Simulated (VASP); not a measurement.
Given:

```
Mg2Ge
1.0
   -0.04807     3.20442     3.20442
    3.20442    -0.04807     3.20442
    3.15635     3.15635     0.00000
Mg Ge
2 1
Direct
  0.25000   0.25000   0.25000
  0.75000   0.75000   0.75000
  0.00000   0.00000   0.00000
```

Computed with PBE GGA, VASP's PBE PAW potentials (set 64) (plane waves; VASP). Numerical set-up: 480 eV cut-off, 8×8×8 Γ-centred mesh, Gaussian smearing of 0.050 eV, potentials Mg Ge_d.

Question: What does the run give for the energy per atom (σ→0)?

Answer: 
| Quantity | Result |
|---|---|
| energy per atom (σ→0) | -2.783 eV/atom |

Total energies compare only between runs with the same potentials, cut-off and functional.

The compound is Mg2Ge in the antifluorite structure. This cell was strained or had an atom moved on purpose.
